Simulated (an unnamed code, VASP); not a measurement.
RuC4 in VASP and in the unnamed code

INCAR

```
SYSTEM = RuC4
PREC = Accurate ; ENCUT = 600
EDIFF = 1E-6 ; ISMEAR = 0
SIGMA = 0.1 ; LREAL = .False.
LASPH = .True. ; NELM = 80
ALGO = Normal ; ISIF = 3
LWAVE = .False. ; LCHARG = .False.
GGA = PE ; IBRION = 2
NSW = 100 ; EDIFFG = -0.01
```

Contents of KPOINTS:

```
Automatic mesh
0
Gamma
  12 12 10
  0 0 0
```

The input POSCAR:

```
RuC4
1.0
    3.8995605740      0.0000000000      0.0000000000
   -1.9497802870      3.3771185207      0.0000000000
    0.0000000000      0.0000000000      3.8787734302
Ru C
1 4
Direct
    0.0000000000      0.0000000000      0.5000000000
    0.5000000000      0.0000000000      0.0000000000
    0.0000000000      0.5000000000      0.0000000000
    0.5000000000      0.5000000000      0.0000000000
    0.0000000000      0.0000000000      0.0000000000
```

Input for the unnamed code:

```yaml
crystal:
  lattice:
    - [3.899560574, 0.0, 0.0]
    - [-1.949780287, 3.3771185207, 0.0]
    - [0.0, 0.0, 3.8787734302]
  atoms:
    - { symbol: Ru, position: [0.0, 0.0, 0.5] }
    - { symbol: C, position: [0.5, 0.0, 0.0] }
    - { symbol: C, position: [0.0, 0.5, 0.0] }
    - { symbol: C, position: [0.5, 0.5, 0.0] }
    - { symbol: C, position: [0.0, 0.0, 0.0] }
basis:
  ecutwfc: 420
kpoints:
  mp_grid: { grid: [12, 12, 10] }
hamiltonian:
  xc: pbe
scf:
  occupations: { method: gaussian, width: 0.1 }
output:
  forces: true
  stress: true
  eigenvalues: true
relax:
  adjacent_minimum: "off"
  f_tol: 0.01
  max_steps: 80
  cell: { stress_tol: 0.05 }
```

Alike in both runs: task relaxation of cell and atoms; functional PBE; k mesh 12 × 12 × 10; occupations gaussian, width 0.1 eV; no spin polarisation.

|  | VASP | unnamed code |
| --- | --- | --- |
| version | VASP 6.6.1 | unnamed code |
| potentials or method | VASP PAW PBE potentials, release 64 (Ru_pv, C) | scalar-relativistic, plane waves, PAW |
| plane-wave cutoff (eV) | 600 | 420 |
| valence electrons in the cell | 30 | 32 |

```csv
,VASP,unnamed code,unnamed code less VASP
"gap on the k mesh at the Fermi level, each at its own relaxed structure (eV)",none,none,-
relaxed volume (Å³/atom),9.86,9.89,+0.027
relaxed cell length with the largest relative difference (Å),3.803,3.809,+0.0063
energy change over the relaxation (meV/atom),-7,-6,+0.4
```

A gap of «none» marks a metal or a gap that the smearing closes. The two sets of potentials don't hold the same shells in valence.

Time and hardware:

- unnamed code: 103 s of wall time on 1 thread of an Intel Xeon at 2.5 GHz (Skylake/Cascade Lake), started by `dft run input.yaml --threads 1 --pin off --max-ram 2560MiB --backend cpu --events-out ev --progress --plain --runs-dir out`.

Each time is that of a single run on a shared host, so it is rough. The unnamed code's time covers its whole relaxation, of 7 steps. The unnamed code was a development build.
